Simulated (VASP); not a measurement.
# ScCd (Fm-3m) in VASP: notebook, part 2 of 2

VASP 6.6.1. The steps go on from the part before.

**4. Single point, r2SCAN+U**

POSCAR reads:

```
ScCd
1.0
    0.0000000000      2.6140280000      2.6140280000
    2.6140280000      0.0000000000      2.6140280000
    2.6140280000      2.6140280000      0.0000000000
Sc Cd
1 1
Direct
    0.5000000000      0.5000000000      0.5000000000
    0.0000000000      0.0000000000      0.0000000000
```

INCAR.step1 reads:

```
SYSTEM = ScCd
PREC     = Accurate       ! precision mode
ENCUT    = 550            ! plane-wave cutoff, eV
ISMEAR   = 0              ! smearing method
SIGMA    = 0.01           ! smearing width, eV
LREAL    = .False.        ! projectors in reciprocal space
LASPH    = .True.         ! aspherical terms in the spheres
NELM     = 200            ! most SCF steps
LMAXMIX  = 4              ! l up to which the mixer works
LDAU     = .True.         ! DFT+U
LDAUTYPE = 2            
LDAUL    = 2 -1           ! shell
LDAUU    = 8 0            ! U, eV
LDAUJ    = 0 0          
NBANDS   = 18             ! bands
GGA      = PE             ! functional
ALGO     = Normal         ! electronic algorithm
EDIFF    = 1E-5           ! SCF threshold, eV
LWAVE    = .True.         ! write WAVECAR
LCHARG   = .False.        ! write CHGCAR
GGA_COMPAT= .False.
```

INCAR.step2 reads:

```
SYSTEM = ScCd
PREC     = Accurate       ! precision mode
ENCUT    = 550            ! plane-wave cutoff, eV
EDIFF    = 1E-6           ! SCF threshold, eV
ISMEAR   = 0              ! smearing method
SIGMA    = 0.01           ! smearing width, eV
LREAL    = .False.        ! projectors in reciprocal space
LASPH    = .True.         ! aspherical terms in the spheres
NELM     = 200            ! most SCF steps
ALGO     = Normal         ! electronic algorithm
ISIF     = 2              ! what is computed and relaxed
LWAVE    = .False.        ! write WAVECAR
LCHARG   = .False.        ! write CHGCAR
LMAXMIX  = 4              ! l up to which the mixer works
LDAU     = .True.         ! DFT+U
LDAUTYPE = 2            
LDAUL    = 2 -1           ! shell
LDAUU    = 8 0            ! U, eV
LDAUJ    = 0 0          
LDAUPRINT= 1            
METAGGA  = R2SCAN         ! meta-GGA
LMIXTAU  = .True.       
NBANDS   = 18             ! bands
ISTART   = 1            
GGA_COMPAT= .False.
```

KPOINTS reads:

```
Automatic mesh
0
Gamma
  6 6 6
  0 0 0
```

Potentials or basis: VASP PAW PBE potentials, release 64 (Sc_sv, Cd).

Run with:

```console
$ cat potpaw_PBE.64/Sc_sv/POTCAR potpaw_PBE.64/Cd/POTCAR > POTCAR
$ cp INCAR.step1 INCAR
$ mpirun -np 1 vasp_std > vasp.out
$ cp INCAR.step2 INCAR
$ mpirun -np 1 vasp_std > vasp.out
```

OUTCAR:

```text
SYSTEM = ScCd
   PREC = Accurate
   ENCUT = 550
   EDIFF = 1E-6
   ISMEAR = 0
   LREAL = .False.
   LASPH = .True.
   NELM = 200
   ISIF = 2
   METAGGA = R2SCAN
   ISTART = 1

 ion  position               nearest neighbor table
   1  0.500  0.500  0.500-   2 2.61   2 2.61   2 2.61   2 2.61   2 2.61   2 2.61
   2  0.000  0.000  0.000-   1 2.61   1 2.61   1 2.61   1 2.61   1 2.61   1 2.61

  LATTYP: Found a face centered cubic cell.
 ALAT       =     5.2280560000

  Lattice vectors:

 A1 = (   0.0000000000,   2.6140280000,   2.6140280000)
 A2 = (   2.6140280000,   0.0000000000,   2.6140280000)
 A3 = (   2.6140280000,   2.6140280000,   0.0000000000)

Analysis of symmetry for initial positions (statically):
=====================================================================
 Subroutine PRICEL returns:
 Original cell was already a primitive cell.

 Routine SETGRP: Setting up the symmetry group for a
 face centered cubic supercell.

 Subroutine GETGRP returns: Found 48 space group operations
 (whereof 48 operations were pure point group operations)
 out of a pool of 48 trial point group operations.

The static configuration has the point symmetry O_h .

Analysis of symmetry for dynamics (positions and initial velocities):
=====================================================================
 Subroutine PRICEL returns:
 Original cell was already a primitive cell.

 Routine SETGRP: Setting up the symmetry group for a
 face centered cubic supercell.

 Subroutine GETGRP returns: Found 48 space group operations
[... 161 lines left out ...]
  o =  0.0596  v =  0.0000  0.0000  0.0000  0.0000  0.0000  0.0000 -0.5985  0.0000 -0.8011  0.0000      0.0000  0.0000  0.0000  0.0000  0.0000  0.0000  0.0000  0.0000  0.0000  0.0000
  o =  0.0596  v =  0.0000 -0.8011  0.0000  0.5985  0.0000  0.0000  0.0000  0.0000  0.0000  0.0000      0.0000  0.0000  0.0000  0.0000  0.0000  0.0000  0.0000  0.0000  0.0000  0.0000
  o =  0.0596  v =  0.0000  0.0000  0.0000  0.0000  0.0000  0.0000 -0.8011  0.0000  0.5985  0.0000      0.0000  0.0000  0.0000  0.0000  0.0000  0.0000  0.0000  0.0000  0.0000  0.0000
  o =  0.1016  v =  0.0000 -0.0000 -0.0069 -0.0000 -1.0000  0.0000  0.0000  0.0000  0.0000  0.0000      0.0000  0.0000  0.0000  0.0000  0.0000  0.0000  0.0000  0.0000  0.0000  0.0000
  o =  0.1016  v =  0.0000  0.0000  0.0000  0.0000  0.0000  0.0000 -0.0000 -0.0069 -0.0000 -1.0000      0.0000  0.0000  0.0000  0.0000  0.0000  0.0000  0.0000  0.0000  0.0000  0.0000
  o =  0.1016  v =  0.0000  0.0000  0.0000  0.0000  0.0000  0.0000  0.0000  1.0000 -0.0000 -0.0069      0.0000  0.0000  0.0000  0.0000  0.0000  0.0000  0.0000  0.0000  0.0000  0.0000
  o =  0.1016  v =  0.0000  0.0000  1.0000 -0.0000 -0.0069  0.0000  0.0000  0.0000  0.0000  0.0000      0.0000  0.0000  0.0000  0.0000  0.0000  0.0000  0.0000  0.0000  0.0000  0.0000

 number of electron      22.9999998 magnetization

 Free energy of the ion-electron system (eV)
  ---------------------------------------------------
  ext. energy  EPLUGINS =         0.00000000
  ---------------------------------------------------
  free energy    TOTEN  =       -26.46215303 eV

  energy without entropy =      -26.46131431  energy(sigma->0) =      -26.46173367

 E-fermi :   5.9332     XC(G=0): -12.6344

 val. band max:        5.9277784276   @ k =  -0.3333   0.1667   0.0000
 cond. band min:       6.4381381962   @ k =  -0.3333   0.5000   0.1667
 fundamental gap:      0.5103597686
 Fermi energy:         5.9331801653

 k-point     1 :       0.0000    0.0000    0.0000
  band No.  band energies     occupation
      1     -47.8265      2.00000
      2     -25.4159      2.00000
      3     -25.4159      2.00000
      4     -25.4159      2.00000
      5      -4.7471      2.00000
      6      -4.7471      2.00000
[... 313 lines left out ...]
      5      -4.7507      2.00000
      6      -4.7072      2.00000
[... 10 lines left out ...]
     17      11.0788      0.00000
     18      12.3770      0.00000

------------------------ aborting loop because EDIFF is reached ----------------------------------------

  FORCE on cell =-STRESS in cart. coord.  units (eV):
  Direction    XX          YY          ZZ          XY          YZ          ZX
  --------------------------------------------------------------------------------------
  -------------------------------------------------------------------------------------
  Total       12.0950141     12.0950141     12.0950141     -0.0000000      0.0000000     -0.0000000
  in kB      542.4456878    542.4456878    542.4456878     -0.0000000      0.0000000     -0.0000000
  external PRESSURE =     542.4456878 kB  Pullay stress =       0.0000000 kB

 VOLUME and BASIS-vectors are now :
 -----------------------------------------------------------------------------
  energy-cutoff  :      550.00
  volume of cell :       35.72
      direct lattice vectors                 reciprocal lattice vectors
     0.000000000  2.614028000  2.614028000    -0.191275686  0.191275686  0.191275686
     2.614028000  0.000000000  2.614028000     0.191275686 -0.191275686  0.191275686
     2.614028000  2.614028000  0.000000000     0.191275686  0.191275686 -0.191275686

 POSITION                                       TOTAL-FORCE (eV/Angst)
 -----------------------------------------------------------------------------------
      2.61403      2.61403      2.61403         0.000000      0.000000      0.000000
      0.00000      0.00000      0.00000        -0.000000     -0.000000     -0.000000
 -----------------------------------------------------------------------------------
    total drift:                                0.000000      0.000000      0.000000

  FREE ENERGIE OF THE ION-ELECTRON SYSTEM (eV)
  ---------------------------------------------------
  free  energy   TOTEN  =       -26.4621530323 eV

  energy  without entropy=      -26.4613143073  energy(sigma->0) =      -26.46173367
```

Wall time 45 s (1 thread of Intel Xeon Platinum 8375C at 2.90GHz (Ice Lake), shared host); peak memory 0.17 GiB.

What came out:

```yaml
Free_energy: -26.4622 eV
Pressure: 54.2 GPa
Band_gap_on_the_k_mesh: zero (an odd number of electrons rules out a gap without spin polarisation)
```

Eigenvalues of the final occupation matrices:
| site | spin | trace | eigenvalues |
| --- | --- | --- | --- |
| site 1 d | 1 | 0.38 | 0.06 0.06 0.06 0.10 0.10 |
| site 1 d | 2 | 0.38 | 0.06 0.06 0.06 0.10 0.10 |

Caveat: the cell stands under pressure; the PAW data sets were made with another functional, which shifts forces and pressure a little; U without spin polarisation on a metal has little footing; the U is typed as a test and isn't derived for this compound.

**5. Single point, r2SCAN**

POSCAR is that of step 4.

INCAR.step1 reads:

```
SYSTEM = ScCd
PREC = Accurate
ENCUT = 550
ISMEAR = -1
SIGMA = 0.1
LREAL = .FALSE.
LASPH = .TRUE.
NELM = 120
NBANDS = 18
GGA = PE
ALGO = Normal
EDIFF = 1E-5
LWAVE = .TRUE.
LCHARG = .FALSE.
GGA_COMPAT = .FALSE.
```

INCAR.step2 reads:

```
SYSTEM = ScCd
PREC = Accurate
ENCUT = 550
EDIFF = 1E-6
ISMEAR = -1
SIGMA = 0.1
LREAL = .FALSE.
LASPH = .TRUE.
NELM = 120
ALGO = Normal
ISIF = 2
LWAVE = .FALSE.
LCHARG = .FALSE.
METAGGA = R2SCAN
LMIXTAU = .TRUE.
NBANDS = 18
ISTART = 1
GGA_COMPAT = .FALSE.
```

KPOINTS reads:

```
regular mesh
0
G
  6 6 6
  0 0 0
```

Run with:

```console
$ cat potpaw_PBE.64/Sc_sv/POTCAR potpaw_PBE.64/Cd/POTCAR > POTCAR
$ cp INCAR.step1 INCAR
$ mpirun -np 1 vasp_std > vasp.out
$ cp INCAR.step2 INCAR
$ mpirun -np 1 vasp_std > vasp.out
```

It took 71 s on 1 thread of Intel Xeon (Emerald Rapids), shared host; peak memory 0.17 GiB.

It converged, with:

- Free energy: -30.0145 eV
- Pressure: 37.9 GPa
- Band gap on the k mesh: zero (an odd number of electrons rules out a gap without spin polarisation)

Levels at points of the mesh, in eV from the Fermi level:
```tsv
k point	band 8	band 9	band 10	band 11	band 12	band 13	band 14	band 15
(0.00, 0.00, 0.00)	-10.13	-10.13	-8.52	1.89	1.89	1.89	3.05	3.05
(0.50, 0.00, 0.00)	-9.71	-9.71	-3.84	-3.72	0.07	0.07	2.87	2.87
(0.50, 0.50, 0.00)	-9.60	-9.60	-4.29	-2.00	0.47	3.35	3.35	3.43
```

Caveat: the cell stands under pressure; the PAW data sets were made with another functional, which shifts forces and pressure a little.

**6. Summary**

```tsv
level	spin	U	smearing	gap on the mesh (eV)	pressure (GPa)
r2SCAN	collinear	-	fermi-dirac 0.1 eV	none	37.9
r2SCAN	off	-	methfessel-paxton 0.05 eV	none	37.8
r2SCAN+U	off	Sc d U = 8.0 eV	gaussian 0.01 eV	none	54.2
r2SCAN	off	-	fermi-dirac 0.1 eV	none	37.9
```

Alike in all rows: task single point; potentials or basis VASP PAW PBE potentials, release 64 (Sc_sv, Cd); cell as given; k mesh 6 × 6 × 6; cutoff (eV) 550.

The pressure there spans 37.8 GPa (r2SCAN) to 54.2 GPa (r2SCAN+U); a positive pressure means that this level wants a larger cell, a negative one a smaller.

Caveats: the cell stands under pressure; the PAW data sets were made with another functional, which shifts forces and pressure a little; U without spin polarisation on a metal has little footing (at least some runs); the U is typed as a test and isn't derived for this compound (at least some runs).

Total energies depend on the potentials used, so only differences within one code and one set of settings carry meaning.

The gap in the log of VASP goes by the Fermi energy; the results here count the filled bands.